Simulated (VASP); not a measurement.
# CeSi2 (I4_1/amd) in VASP: further runs, part 2 of 2

VASP 6.6.1. The steps go on from the part before.

## Step 4: Single point, r2SCAN

Contents of POSCAR:

```
CeSi2
1.0
    0.0000000000      4.1793180000      0.0000000000
    4.1793180000      0.0000000000      0.0000000000
    2.0896590000      2.0896590000     -6.8926720000
Si Ce
4 2
Direct
    0.4160000000      0.4160000000      0.1680000000
    0.1660000000      0.6660000000      0.6680000000
    0.3340000000      0.8340000000      0.3320000000
    0.5840000000      0.5840000000      0.8320000000
    0.0000000000      0.0000000000      0.0000000000
    0.7500000000      0.2500000000      0.5000000000
```

Contents of INCAR.step1:

```
SYSTEM = CeSi2
PREC = Accurate
ENCUT = 520
ISMEAR = -1
SIGMA = 0.1
LREAL = .False.
LASPH = .True.
NELM = 80
ISYM = 0
NBANDS = 29
GGA = PE
ALGO = Normal
EDIFF = 1E-4
LWAVE = .True.
LCHARG = .False.
```

Contents of INCAR.step2:

```
SYSTEM = CeSi2
PREC = Accurate
ENCUT = 520
EDIFF = 1E-6
ISMEAR = -1
SIGMA = 0.1
LREAL = .False.
LASPH = .True.
NELM = 80
ALGO = Normal
ISIF = 2
LWAVE = .False.
LCHARG = .True.
METAGGA = R2SCAN
LMIXTAU = .True.
LELF = .True.
LVHAR = .True.
ISYM = 0
NBANDS = 29
ISTART = 1
```

Contents of KPOINTS:

```
Automatic mesh
0
Gamma
  5 5 5
  0 0 0
```

Potentials or basis: VASP PAW PBE potentials, release 64 (Si, Ce).

Run with:

```bash
$ cat potpaw_PBE.64/Si/POTCAR potpaw_PBE.64/Ce/POTCAR > POTCAR
$ cp INCAR.step1 INCAR
$ mpirun -np 1 vasp_std > vasp.out
$ cp INCAR.step2 INCAR
$ mpirun -np 1 vasp_std > vasp.out
```

OUTCAR:

```text
SYSTEM = CeSi2
   PREC = Accurate
   ENCUT = 520
   EDIFF = 1E-6
   ISMEAR = -1
   LREAL = .False.
   LASPH = .True.
   NELM = 80
   ISIF = 2
   METAGGA = R2SCAN
   ISYM = 0
   ISTART = 1

 ion  position               nearest neighbor table
   1  0.416  0.416  0.168-   4 2.32   3 2.38   3 2.38   6 3.10   6 3.10
   2  0.166  0.666  0.668-   3 2.32   4 2.38   4 2.38   5 3.10   5 3.10
   3  0.334  0.834  0.332-   2 2.32   1 2.38   1 2.38   5 3.10   5 3.10
   4  0.584  0.584  0.832-   1 2.32   2 2.38   2 2.38   6 3.10   6 3.10
   5  0.000  0.000  0.000-   2 3.10   3 3.10   3 3.10   2 3.10
   6  0.750  0.250  0.500-   1 3.10   4 3.10   4 3.10   1 3.10

IMPORTANT INFORMATION: All symmetrisations will be switched off!
NOSYMM: (Re-)initialisation of all symmetry stuff for point group C_1.

----------------------------------------------------------------------------------------

                                     Primitive cell

  volume of cell :     120.3922

  direct lattice vectors                    reciprocal lattice vectors
     0.000000000  4.179318000  0.000000000     0.000000000  0.239273489  0.072540809
     4.179318000  0.000000000  0.000000000     0.239273489  0.000000000  0.072540809
     2.089659000  2.089659000 -6.892672000     0.000000000  0.000000000 -0.145081617

  length of vectors
     4.179318000  4.179318000  7.499485100     0.250027941  0.250027941  0.145081617

  position of ions in fractional coordinates (direct lattice)
     0.416000000  0.416000000  0.168000000
     0.166000000  0.666000000  0.668000000
     0.334000000  0.834000000  0.332000000
     0.584000000  0.584000000  0.832000000
     0.000000000  0.000000000  0.000000000
     0.750000000  0.250000000  0.500000000

  ion indices of the primitive-cell ions
   primitive index   ion index
                 1           1
                 2           2
                 3           3
                 4           4
                 5           5
[... 92 lines left out ...]
     AMIX     =   0.40;   BMIX     =  1.00
     AMIX_MAG =   1.60;   BMIX_MAG =  1.00
  volume/ion in A,a.u.               =      20.07       135.41
  Fermi-wavevector in a.u.,A,eV,Ry     =   1.133867  2.142697 17.492381  1.285654
  Thomas-Fermi vector in A             =   2.270570
   LORBIT       =      0    0 simple, 1 ext, 2 COOP (PROOUT), +10 PAW based schemes
   METAGGA = R2SCAN    functional components
   LHFCALC =     F    Hartree Fock is set to
   AEXX    =    0.0000 exact exchange contribution
   IVDW    =     0    specifies the selected vdW correction
   LEPSILON=     F    determine dielectric tensor
   LRPA    =     F    only Hartree local field effects (RPA)
 non-spin polarized calculation
  energy-cutoff  :      520.00
  volume of cell :      120.39
 maximum number of plane-waves:      3254
   NGX = 15   NGY = 15   NGZ = 27

 number of electron      39.9999998 magnetization

 Free energy of the ion-electron system (eV)
  ---------------------------------------------------
  ext. energy  EPLUGINS =         0.00000000
  ---------------------------------------------------
  free energy    TOTEN  =      -100.79834872 eV

  energy without entropy =     -100.48684294  energy(sigma->0) =     -100.64259583

 E-fermi :   8.8605     XC(G=0): -11.4081

 val. band max:        8.8496750673   @ k =   0.0000  -0.2000   0.2000
 cond. band min:       8.8649715315   @ k =  -0.4000   0.2000   0.4000
 fundamental gap:      0.0152964642
 Fermi energy:         8.8604619342

 k-point     1 :       0.0000    0.0000    0.0000
  band No.  band energies     occupation
      1     -27.0648      2.00000
      2     -27.0142      2.00000
      3      -9.8608      2.00000
      4      -9.3485      2.00000
      5      -9.3485      2.00000
      6      -9.3345      2.00000
[... 757 lines left out ...]
     28       9.4832      0.00394
     29       9.5099      0.00302

 [... further k-points ...]

------------------------ aborting loop because EDIFF is reached ----------------------------------------

  FORCE on cell =-STRESS in cart. coord.  units (eV):
  Direction    XX          YY          ZZ          XY          YZ          ZX
  --------------------------------------------------------------------------------------
  -------------------------------------------------------------------------------------
  Total       -1.5936603     -1.5935830      1.0221231      0.0000651      0.0000060      0.0000532
  in kB      -21.2083987    -21.2073700     13.6023930      0.0008665      0.0000801      0.0007081
  external PRESSURE =      -9.6044586 kB  Pullay stress =       0.0000000 kB

 VOLUME and BASIS-vectors are now :
 -----------------------------------------------------------------------------
  energy-cutoff  :      520.00
  volume of cell :      120.39
      direct lattice vectors                 reciprocal lattice vectors
     0.000000000  4.179318000  0.000000000     0.000000000  0.239273489  0.072540809
     4.179318000  0.000000000  0.000000000     0.239273489  0.000000000  0.072540809
     2.089659000  2.089659000 -6.892672000     0.000000000  0.000000000 -0.145081617

 POSITION                                       TOTAL-FORCE (eV/Angst)
 -----------------------------------------------------------------------------------
      2.08966      2.08966     -1.15797         0.000020     -0.000044     -0.107847
      4.17932      2.08966     -4.60430        -0.000037      0.000025     -0.107859
      4.17932      2.08966     -2.28837        -0.000017      0.000047      0.107867
      4.17932      4.17932     -5.73470         0.000039     -0.000029      0.107849
      0.00000      0.00000      0.00000        -0.000004      0.000014     -0.000009
      2.08966      4.17932     -3.44634        -0.000002     -0.000012     -0.000001
 -----------------------------------------------------------------------------------
    total drift:                               -0.000009     -0.000003     -0.000020

  FREE ENERGIE OF THE ION-ELECTRON SYSTEM (eV)
  ---------------------------------------------------
  free  energy   TOTEN  =      -100.7983487242 eV

  energy  without entropy=     -100.4868429408  energy(sigma->0) =     -100.64259583
```

OUTCAR.step1:

```text
SYSTEM = CeSi2
   PREC = Accurate
   ENCUT = 520
   ISMEAR = -1
   LREAL = .False.
   LASPH = .True.
[... 966 lines left out ...]
      4.17932      4.17932     -5.73470        -0.000072     -0.000029      0.117540
      0.00000      0.00000      0.00000         0.000175     -0.000145      0.000099
      2.08966      4.17932     -3.44634         0.000001      0.000156      0.000013
 -----------------------------------------------------------------------------------
    total drift:                                0.000358      0.000045      0.000166

  FREE ENERGIE OF THE ION-ELECTRON SYSTEM (eV)
  ---------------------------------------------------
  free  energy   TOTEN  =       -37.6064852406 eV

  energy  without entropy=      -37.2633655224  energy(sigma->0) =      -37.43492538
```

It took 22 min on 1 thread of Oxide Virtual Turin-like, shared host; peak memory 0.35 GiB.

What came out:

- Free energy: -100.7983 eV
- Pressure: -1.0 GPa
- Largest force: 0.108 eV/Å
- Band gap on the k mesh: zero (bands 20 and 21 overlap by 0.53 eV)

Forces in eV/Å, atoms in the order of the input:
```
Si   0.000  0.000 -0.108
Si   0.000  0.000 -0.108
Si   0.000  0.000  0.108
Si   0.000  0.000  0.108
Ce   0.000  0.000  0.000
Ce   0.000  0.000  0.000
```

Caveat: the PAW data sets were made with another functional, which shifts forces and pressure a little; spin-orbit coupling is left out, which moves the levels of the heavy elements; semilocal functionals describe open f shells poorly, which spoils levels, moments and volumes. Spin polarisation is off, so any magnetic state and its effect on volume and gap are missing.
